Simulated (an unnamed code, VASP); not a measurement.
## One calculation of Na2Cd, two programs

```
Na Cd
1.0
     0.00000    4.03830    4.03830
     4.03830    0.00000    4.03830
     4.03830    4.03830    0.00000
Na Cd
4 2
Direct
  0.62500 0.62500 0.62500
  0.12500 0.62500 0.62500
  0.62500 0.62500 0.12500
  0.62500 0.12500 0.62500
  0.00000 0.00000 0.00000
  0.25000 0.25000 0.25000
```

Alike in both runs: task relaxation of cell and atoms; functional PBE; k mesh 4 × 4 × 4; occupations gaussian, width 0.1 eV; no spin polarisation.

|  | VASP | unnamed code |
| --- | --- | --- |
| version | VASP 6.6.1 | unnamed code |
| potentials or method | VASP PAW PBE potentials, release 64 (Na_pv, Cd) | scalar-relativistic, plane waves, PAW |
| plane-wave cutoff (eV) | 600 | 420 |
| valence electrons in the cell | 52 | 76 |

```tsv
	VASP	unnamed code	unnamed code less VASP
gap on the k mesh at the Fermi level, each at its own relaxed structure (eV)	none	none	-
relaxed volume (Å³/atom)	30.84	30.86	+0.017
relaxed cell length with the largest relative difference (Å)	6.397	6.398	+0.0012
energy change over the relaxation (meV/atom)	-143	-143	+0.7
```

A gap of «none» marks a metal or a gap that the smearing closes. The two sets of potentials don't hold the same shells in valence.

Caveats: the volume moved by over 15 % (VASP).

Time and hardware:

- unnamed code: 18 s of wall time on 1 thread of an Arm Neoverse V2, started by `dft run input.yaml --threads 1 --pin off --max-ram 2560MiB --backend cpu --events-out ev --progress --plain --runs-dir out`.

Each time is that of a single run on a shared host, so it is rough. The unnamed code's time covers its whole relaxation, of 7 steps. The unnamed code was a development build.
